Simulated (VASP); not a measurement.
# TiTe2: cell size and functional

Aim: relax TiTe2 at several levels of theory and compare the cells. The starting structure is a measured crystal structure from the Crystallography Open Database.

Calculated with VASP 6.6.1; Kohn-Sham DFT with plane waves and PAW; PBEsol, LDA, PBE, PBEsol + D3(BJ), r2SCAN, PBEsol+U (Ti d 4 eV) and LDA+U (Ti d 4 eV).

## Step 1: The structure

The structure is trigonal, space group P-3m1 (No. 164). Conventional cell: a = 3.777 Å, b = 3.777 Å, c = 6.498 Å, α = 90.00°, β = 90.00°, γ = 120.00°. Te has 3 Ti at 2.77 Å nearest. Ti has 6 Te at 2.77 Å nearest. Farther neighbours and most contacts between anions are not listed.

Structure file:

```cif
data_structure
_symmetry_space_group_name_H-M 'P-3m1'
_symmetry_Int_Tables_number 164
_cell_length_a 3.7770
_cell_length_b 3.7770
_cell_length_c 6.4980
_cell_angle_alpha 90.000
_cell_angle_beta 90.000
_cell_angle_gamma 120.000
_cell_volume 80.28
loop_
_atom_site_label
_atom_site_type_symbol
_atom_site_symmetry_multiplicity
_atom_site_Wyckoff_symbol
_atom_site_fract_x
_atom_site_fract_y
_atom_site_fract_z
_atom_site_occupancy
Te1 Te 2 d 0.33333 0.66667 0.73720 1
Ti1 Ti 1 a 0.00000 0.00000 0.00000 1
```

## Step 2: Relaxation with PBEsol

PBEsol restores the gradient expansion of exchange and is tuned for the cells of solids. This run starts from the cell of an earlier relaxation, which isn't shown; the restart sets up the plane waves anew.

The input, INCAR:

```
SYSTEM = TiTe2
PREC = Accurate
ENCUT = 450
EDIFF = 1E-06
NELM = 100
ISMEAR = 1
SIGMA = 0.15
LREAL = .FALSE.
ALGO = Normal
GGA = PS
NBANDS = 18
LORBIT = 11
LWAVE = .FALSE.
LCHARG = .FALSE.
KPAR = 2
IBRION = 2
NSW = 50
ISIF = 3
EDIFFG = -0.01
```

The input, POSCAR:

```
TiTe2
1.0
    3.6990800161      0.0000000000      0.0000000000
   -1.8495400081      3.2034972646      0.0000000000
    0.0000000000      0.0000000000      6.4285685719
Te Ti
2 1
Direct
    0.3333333333      0.6666666667      0.7320000359
    0.6666666667      0.3333333333      0.2679999641
    0.0000000000      0.0000000000      0.0000000000
```

The input, KPOINTS:

```
Automatic mesh
0
Gamma
12 12 6
0 0 0
```

PAW data sets: Te and Ti_sv (PBE family, release 64).

Command:

```bash
$ mpirun -np 2 vasp_std
```

Log:

```text
[banner, memory and clock lines left out]
running    2 mpi-ranks, on    1 nodes
 distrk:  each k-point on    1 cores,    2 groups
 distr:  one band on    1 cores,    1 groups

 POSCAR found type information on POSCAR TeTi
 POSCAR found :  2 types and       3 ions
|                                                                             |
|               ----> ADVICE to this user running VASP <----                  |
|                                                                             |
|     You enforced a specific xc type in the INCAR file but a different       |
|     [... a line on the potential file left out ...]
|     I HOPE YOU KNOW WHAT YOU ARE DOING!                                     |
|                                                                             |

 LDA part: xc-table for (Slater+PW92), standard interpolation
 POSCAR, INCAR and KPOINTS ok, starting setup
 FFT: planning ... GRIDC
 FFT: planning ... GRID_SOFT
 FFT: planning ... GRID
 WAVECAR not read
 entering main loop
       N       E                     dE             d eps       ncg     rms          rms(c)
DAV:   1     0.168054646578E+03    0.16805E+03   -0.10038E+04  3600   0.112E+03
DAV:   2    -0.486399917390E+01   -0.17292E+03   -0.16918E+03  3920   0.298E+02
DAV:   3    -0.192474401639E+02   -0.14383E+02   -0.14032E+02  5604   0.811E+01
DAV:   4    -0.196802934074E+02   -0.43285E+00   -0.43158E+00  4534   0.134E+01
DAV:   5    -0.196967826766E+02   -0.16489E-01   -0.16484E-01  5448   0.252E+00    0.127E+01
DAV:   6    -0.195591805431E+02    0.13760E+00   -0.35358E+01  4152   0.392E+01    0.128E+01
DAV:   7    -0.177692112447E+02    0.17900E+01   -0.25912E+01  4550   0.313E+01    0.514E+00
DAV:   8    -0.175408658610E+02    0.22835E+00   -0.13774E+00  4234   0.855E+00    0.175E+00
DAV:   9    -0.175512258280E+02   -0.10360E-01   -0.17787E-01  4860   0.273E+00    0.137E+00
DAV:  10    -0.175419539385E+02    0.92719E-02   -0.20471E-01  4400   0.334E+00    0.799E-01
DAV:  11    -0.175382930025E+02    0.36609E-02   -0.35418E-02  4258   0.140E+00    0.345E-01
DAV:  12    -0.175381678431E+02    0.12516E-03   -0.34108E-03  4342   0.420E-01    0.217E-01
DAV:  13    -0.175380759540E+02    0.91889E-04   -0.38450E-04  4392   0.149E-01    0.390E-02
DAV:  14    -0.175380772783E+02   -0.13244E-05   -0.11546E-05  4182   0.276E-02    0.310E-02
DAV:  15    -0.175380736446E+02    0.36338E-05   -0.10583E-05  4414   0.257E-02    0.782E-03
DAV:  16    -0.175380733109E+02    0.33366E-06   -0.16419E-06  2464   0.781E-03
   1 F= -.17538073E+02 E0= -.17538552E+02  d E =-.175381E+02
 curvature:   0.00 expect dE= 0.000E+00 dE for cont linesearch  0.000E+00
 trial: gam= 0.00000 g(F)=  0.246E-05 g(S)=  0.812E-04 ort = 0.000E+00 (trialstep = 0.100E+01)
 search vector abs. value=  0.836E-04
 bond charge predicted
       N       E                     dE             d eps       ncg     rms          rms(c)
DAV:   1    -0.175390439785E+02   -0.97033E-03   -0.18766E-02  3862   0.152E+00    0.277E-01
DAV:   2    -0.175394030322E+02   -0.35905E-03   -0.20934E-02  4770   0.109E+00    0.235E-01
DAV:   3    -0.175381164457E+02    0.12866E-02   -0.91254E-03  4390   0.589E-01    0.684E-02
DAV:   4    -0.175380597778E+02    0.56668E-04   -0.32088E-04  4320   0.148E-01    0.176E-02
DAV:   5    -0.175380651846E+02   -0.54068E-05   -0.34073E-05  5010   0.328E-02    0.220E-02
DAV:   6    -0.175380722928E+02   -0.71082E-05   -0.89277E-06  5440   0.169E-02    0.780E-03
DAV:   7    -0.175380740346E+02   -0.17417E-05   -0.40049E-06  4098   0.887E-03    0.427E-03
DAV:   8    -0.175380745917E+02   -0.55717E-06   -0.57579E-07  2296   0.470E-03
   2 F= -.17538075E+02 E0= -.17538551E+02  d E =-.128084E-05
 trial-energy change:   -0.000001  1 .order   -0.000006   -0.000084    0.000072
 step:   0.4935(harm=  0.5377)  dis= 0.00012  next Energy=   -17.538093 (dE=-0.201E-04)
 bond charge predicted
       N       E                     dE             d eps       ncg     rms          rms(c)
DAV:   1    -0.175383455115E+02   -0.27148E-03   -0.48525E-03  3880   0.770E-01    0.142E-01
DAV:   2    -0.175384434331E+02   -0.97922E-04   -0.54705E-03  4800   0.560E-01    0.119E-01
DAV:   3    -0.175381056470E+02    0.33779E-03   -0.23462E-03  4402   0.299E-01    0.346E-02
DAV:   4    -0.175380914340E+02    0.14213E-04   -0.78239E-05  4384   0.731E-02    0.891E-03
DAV:   5    -0.175380920888E+02   -0.65475E-06   -0.88838E-06  4914   0.168E-02
   3 F= -.17538092E+02 E0= -.17538570E+02  d E =-.187779E-04
 curvature:  -0.27 expect dE=-0.298E-05 dE for cont linesearch -0.275E-05
 trial: gam= 0.00000 g(F)=  0.215E-05 g(S)=  0.905E-05 ort =-0.294E-04 (trialstep = 0.899E+00)
 search vector abs. value=  0.112E-04
 reached required accuracy - stopping structural energy minimisation
```

The job ended after 2.9 min (2 MPI ranks of AMD EPYC 7R43, shared host; peak memory 0.46 GiB; 5.6 min of CPU time).

The logs omit lines about the potential files and the build; timing stands in the text.

Parts of OUTCAR (step 2):

```text
ion  position               nearest neighbor table
   1  0.333  0.667  0.732-   3 2.74   3 2.74   3 2.74   2 3.67   2 3.67   2 3.67
   2  0.667  0.333  0.268-   3 2.74   3 2.74   3 2.74   1 3.67   1 3.67   1 3.67
   3  0.000  0.000  0.000-   1 2.74   2 2.74   2 2.74   1 2.74   2 2.74   1 2.74

  LATTYP: Found a hexagonal cell.
 ALAT       =     3.6990800161
 C/A-ratio  =     1.7378830801

 Subroutine GETGRP returns: Found 12 space group operations
 (whereof 12 operations were pure point group operations)

The static configuration has the point symmetry D_3d.

 Found    100 irreducible k-points:

   k-points           NKPTS =    100   k-points in BZ     NKDIM =    100   number of bands    NBANDS=     18

   dimension x,y,z NGX =    28 NGY =   28 NGZ =   48
   dimension x,y,z NGXF=    56 NGYF=   56 NGZF=   96

   ENCUT  =  450.0 eV  33.07 Ry    5.75 a.u.   6.40  6.40 11.12*2*pi/ulx,y,z

   NELECT =      24.0000    total number of electrons

 k-points in reciprocal lattice and weights: Automatic mesh
   0.00000000  0.00000000  0.00000000       0.001
   0.08333333  0.00000000  0.00000000       0.007
   0.16666667  0.00000000  0.00000000       0.007
   0.25000000  0.00000000  0.00000000       0.007
   0.33333333  0.00000000  0.00000000       0.007
   0.41666667  0.00000000  0.00000000       0.007
   0.50000000  0.00000000  0.00000000       0.003
   0.08333333  0.08333333  0.00000000       0.007
   0.16666667  0.08333333  0.00000000       0.014
[...]
0.33333333  0.25000000  0.50000000       0.014
   0.33333333  0.33333333  0.50000000       0.002

 average (electrostatic) potential at core
       1 -86.6311       2 -86.6311       3 -73.8019

 E-fermi :   7.3585

 k-point     1 :       0.0000    0.0000    0.0000
  band No.  band energies     occupation
    ...
      5      -5.3823      2.00000
      6      -3.7396      2.00000
      7       1.7720      2.00000
      8       5.7434      2.00000
      9       5.7434      2.00000
     10       7.5863     -0.05364
     11       7.7874     -0.00040
     12       7.7874     -0.00040
     13       7.9974     -0.00000
     14       8.6436     -0.00000
    ...

 k-point     2 :       0.0833    0.0000    0.0000
  band No.  band energies     occupation
    ...
      6      -3.6938      2.00000
      7       1.8727      2.00000
      8       5.5219      2.00000
      9       5.7548      2.00000
     10       7.2838      1.73836
     11       7.5618     -0.06655
     12       7.6216     -0.03252
     13       7.9360     -0.00000
     14       8.4879     -0.00000
     15       8.7288     -0.00000
    ...

 k-point     3 :       0.1667    0.0000    0.0000
  band No.  band energies     occupation
    ...
      7       2.1685      2.00000
      8       4.9714      2.00000
      9       5.7758      2.00000
     10       6.1278      2.00000
     11       7.1394      2.05872
     12       7.4745      0.03448
     13       7.5902     -0.05127
     14       8.4506     -0.00000
     15       8.7611     -0.00000
     16      10.2479     -0.00000
    ...

  Total        0.0129697      0.0129697      0.0150359     -0.0000000      0.0000000      0.0000000
  in kB        0.2730438      0.2730438      0.3165414     -0.0000000      0.0000000      0.0000000
  external PRESSURE =       0.2875430 kB  Pullay stress =       0.0000000 kB

  energy-cutoff  :      450.00
  volume of cell :       76.10
      direct lattice vectors                 reciprocal lattice vectors
     3.697956107  0.000000000 -0.000000000     0.270419651  0.156126858  0.000000000
    -1.848978054  3.202523931 -0.000000000    -0.000000000  0.312253717 -0.000000000
    -0.000000000  0.000000000  6.426221592     0.000000000  0.000000000  0.155612437

 POSITION                                       TOTAL-FORCE (eV/Angst)
 -----------------------------------------------------------------------------------
     -0.00000      2.13502      4.70411         0.000000     -0.000000     -0.004725
      1.84898      1.06751      1.72211        -0.000000      0.000000      0.004725
     -1.84898      3.20252     -0.00000         0.000000      0.000000     -0.000000
 -----------------------------------------------------------------------------------
    total drift:                               -0.000000      0.000000     -0.000000

  FREE ENERGIE OF THE ION-ELECTRON SYSTEM (eV)
  ---------------------------------------------------
  free  energy   TOTEN  =       -17.5380920888 eV

  energy  without entropy=      -17.5395244371  energy(sigma->0) =      -17.53856954

 reached required accuracy - stopping structural energy minimisation

 total charge
# of ion       s       p       d       tot
------------------------------------------
    1        1.385   1.991   0.044   3.420
    2        1.385   1.991   0.044   3.420
    3        2.171   6.129   1.912  10.211
--------------------------------------------------
tot          4.941  10.111   1.999  17.051

[... 3 further parts left out ...]
```

This run has no spin polarisation, although Ti can carry a moment. The PAW data sets were made with PBE, which is usual practice but a small mismatch for other functionals. The run keeps the 12 symmetry operations of its start, so it cannot find a distortion of lower symmetry.

With PBEsol the relaxed cell holds 25.368 Å³ an atom, -5.20 % against the measured cell, with a = 3.698 Å and c = 6.426 Å. Pressures at 0.985 and 1.015 times this volume, from two more relaxations that aren't shown, give a bulk modulus of 37.7 GPa.

## Step 3: Relaxation with LDA

LDA, the lowest rung, knows the local density alone. This run starts from the cell of an earlier relaxation, which isn't shown; the restart sets up the plane waves anew.

INCAR: that of step 2 with these lines changed.

```diff
@@ -9,3 +9,3 @@
 ALGO = Normal
-GGA = PS
+GGA = CA
 NBANDS = 18
```

The input, POSCAR:

```
TiTe2
1.0
    3.6679952641      0.0000000000      0.0000000000
   -1.8339976320      3.1765770797      0.0000000000
    0.0000000000      0.0000000000      6.3257515433
Te Ti
2 1
Direct
    0.3333333333      0.6666666667      0.7300023035
    0.6666666667      0.3333333333      0.2699976965
    0.0000000000      0.0000000000      0.0000000000
```

KPOINTS is that of step 2.

The projector-augmented-wave data sets are Te and Ti_sv (LDA family, release 64).

Command:

```bash
$ mpirun -np 2 vasp_std
```

Log:

```text
[banner, memory and clock lines left out]
running    2 mpi-ranks, on    1 nodes
[...]
LDA part: xc-table for (Slater(with rela. corr.)+CA(PZ))
 , standard interpolation
 POSCAR, INCAR and KPOINTS ok, starting setup
[...]
entering main loop
       N       E                     dE             d eps       ncg     rms          rms(c)
DAV:   1     0.167154255167E+03    0.16715E+03   -0.10062E+04  3600   0.113E+03
DAV:   2    -0.534967553633E+01   -0.17250E+03   -0.16898E+03  3898   0.296E+02
DAV:   3    -0.197777822714E+02   -0.14428E+02   -0.14157E+02  5498   0.820E+01
DAV:   4    -0.202565403829E+02   -0.47876E+00   -0.47469E+00  4526   0.140E+01
[...]
DAV:  12    -0.183452658676E+02    0.32522E-03   -0.36673E-03  4346   0.425E-01    0.156E-01
DAV:  13    -0.183452275051E+02    0.38362E-04   -0.17409E-04  4392   0.106E-01    0.317E-02
DAV:  14    -0.183452273662E+02    0.13893E-06   -0.74531E-06  4272   0.202E-02
   1 F= -.18345227E+02 E0= -.18345663E+02  d E =-.183452E+02
[...]
DAV:   8    -0.183451702976E+02   -0.37894E-06   -0.75485E-07  2418   0.533E-03
   2 F= -.18345170E+02 E0= -.18345605E+02  d E =0.570686E-04
 trial-energy change:    0.000057  1 .order    0.000019   -0.000088    0.000125
 step:   0.2242(harm=  0.4111)  dis= 0.00000  next Energy=   -18.345237 (dE=-0.939E-05)
[...]
N       E                     dE             d eps       ncg     rms          rms(c)
DAV:   1    -0.183458689017E+02   -0.69898E-03   -0.12324E-02  3876   0.123E+00    0.225E-01
DAV:   2    -0.183460885396E+02   -0.21964E-03   -0.13759E-02  4786   0.898E-01    0.186E-01
DAV:   3    -0.183452548161E+02    0.83372E-03   -0.58237E-03  4392   0.475E-01    0.532E-02
DAV:   4    -0.183452188560E+02    0.35960E-04   -0.19966E-04  4378   0.117E-01    0.140E-02
DAV:   5    -0.183452215518E+02   -0.26958E-05   -0.22826E-05  5050   0.263E-02    0.173E-02
DAV:   6    -0.183452252556E+02   -0.37038E-05   -0.52396E-06  5132   0.134E-02    0.619E-03
DAV:   7    -0.183452262861E+02   -0.10305E-05   -0.28518E-06  4002   0.727E-03    0.365E-03
DAV:   8    -0.183452265176E+02   -0.23144E-06   -0.42981E-07  2164   0.416E-03
   3 F= -.18345227E+02 E0= -.18345663E+02  d E =0.848627E-06
[...]
reached required accuracy - stopping structural energy minimisation
```

The job ended after 2.6 min (2 MPI ranks; peak memory 0.43 GiB).

OUTCAR, selected parts (step 3):

```text
  Total        0.0067254      0.0067254      0.0114651      0.0000000      0.0000000      0.0000000
  in kB        0.1462601      0.1462601      0.2493368      0.0000000      0.0000000      0.0000000
  external PRESSURE =       0.1806190 kB  Pullay stress =       0.0000000 kB

 POSITION                                       TOTAL-FORCE (eV/Angst)
 -----------------------------------------------------------------------------------
     -0.00000      2.11740      4.61706         0.000000      0.000000     -0.002676
      1.83373      1.05870      1.70765        -0.000000     -0.000000      0.002676
     -0.00000      0.00000      0.00000        -0.000000      0.000000      0.000000
 -----------------------------------------------------------------------------------
    total drift:                               -0.000000     -0.000000     -0.000000

  FREE ENERGIE OF THE ION-ELECTRON SYSTEM (eV)
  ---------------------------------------------------
  free  energy   TOTEN  =       -18.3452265176 eV

  energy  without entropy=      -18.3465373579  energy(sigma->0) =      -18.34566346

[... 2 parts as in an earlier step ...]

[... 2 further parts left out ...]
[key lines of the parts left out:]
E-fermi :   7.7370
```

With LDA the relaxed cell holds 24.557 Å³ an atom, -8.23 % against the measured cell, with a = 3.667 Å and c = 6.325 Å. That is -3.20 % from PBEsol. Pressures at 0.985 and 1.015 times this volume, from two more relaxations that aren't shown, give a bulk modulus of 43.9 GPa.

## Step 4: Relaxation with PBE

PBE, the usual starting point, adds the gradient of the density. This run starts from the cell of an earlier relaxation, which isn't shown; the restart sets up the plane waves anew.

INCAR: that of step 3 with these lines changed.

```diff
@@ -9,3 +9,3 @@
 ALGO = Normal
-GGA = CA
+GGA = PE
 NBANDS = 18
```

The input, POSCAR:

```
TiTe2
1.0
    3.7735054341      0.0000000000      0.0000000000
   -1.8867527171      3.2679515673      0.0000000000
    0.0000000000      0.0000000000      6.7855933090
Te Ti
2 1
Direct
    0.3333333333      0.6666666667      0.7455352189
    0.6666666667      0.3333333333      0.2544647811
    0.0000000000      0.0000000000      0.0000000000
```

KPOINTS is that of step 3.

Potentials, in the order of the species: Te and Ti_sv (PBE family, release 64).

Command:

```bash
$ mpirun -np 2 vasp_std
```

Log:

```text
[banner, memory and clock lines left out]
running    2 mpi-ranks, on    1 nodes
[...]
LDA part: xc-table for (Slater+PW92), standard interpolation
 POSCAR, INCAR and KPOINTS ok, starting setup
[...]
entering main loop
       N       E                     dE             d eps       ncg     rms          rms(c)
DAV:   1     0.168421356969E+03    0.16842E+03   -0.99962E+03  3600   0.111E+03
DAV:   2    -0.344983060455E+01   -0.17187E+03   -0.16834E+03  3980   0.291E+02
DAV:   3    -0.180326866824E+02   -0.14583E+02   -0.14243E+02  5642   0.810E+01
DAV:   4    -0.185316444763E+02   -0.49896E+00   -0.49736E+00  4704   0.139E+01
[...]
DAV:  15    -0.162145168041E+02    0.12200E-04   -0.23132E-05  4576   0.335E-02    0.345E-02
DAV:  16    -0.162145121357E+02    0.46684E-05   -0.24703E-05  4670   0.328E-02    0.404E-03
DAV:  17    -0.162145122776E+02   -0.14186E-06   -0.58586E-07  2290   0.579E-03
   1 F= -.16214512E+02 E0= -.16215126E+02  d E =-.162145E+02
[...]
reached required accuracy - stopping structural energy minimisation
```

Elapsed: 81 s, on 2 MPI ranks; peak memory 0.45 GiB; 2.6 min of CPU time.

From OUTCAR (step 4):

```text
  Total       -0.0130704     -0.0130704      0.0114991      0.0000000      0.0000000     -0.0000000
  in kB       -0.2502590     -0.2502590      0.2201742      0.0000000      0.0000000     -0.0000000
  external PRESSURE =      -0.0934479 kB  Pullay stress =       0.0000000 kB

 POSITION                                       TOTAL-FORCE (eV/Angst)
 -----------------------------------------------------------------------------------
     -0.00000      2.17863      5.05890        -0.000000      0.000000      0.000537
      1.88675      1.08932      1.72669         0.000000     -0.000000     -0.000537
      0.00000      0.00000      0.00000        -0.000000      0.000000      0.000000
 -----------------------------------------------------------------------------------
    total drift:                                0.000000     -0.000000     -0.000000

  FREE ENERGIE OF THE ION-ELECTRON SYSTEM (eV)
  ---------------------------------------------------
  free  energy   TOTEN  =       -16.2145122776 eV

  energy  without entropy=      -16.2163525670  energy(sigma->0) =      -16.21512571

[... 2 parts as in an earlier step ...]

[... 2 further parts left out ...]
[key lines of the parts left out:]
E-fermi :   6.3468
```

With PBE the relaxed cell holds 27.892 Å³ an atom, +4.23 % against the measured cell, with a = 3.774 Å and c = 6.786 Å. That is +9.95 % from PBEsol. Pressures at 0.985 and 1.015 times this volume, from two more relaxations that aren't shown, give a bulk modulus of 14.2 GPa.

(Part 1 of 2 ends here.)

[Lines on the potential files, build, host, timing and source positions are cut from VASP's logs without a mark.]

[Logs are printed without paths, hosts, clocks, repeated set-up lines and the standing remarks that a program may print on its own settings, such as how far it seeks lower states.]

[Hosts, paths, dates, database ids (printed as entryN), source tags and the programs' standing remarks are cut or masked in the printed files.]
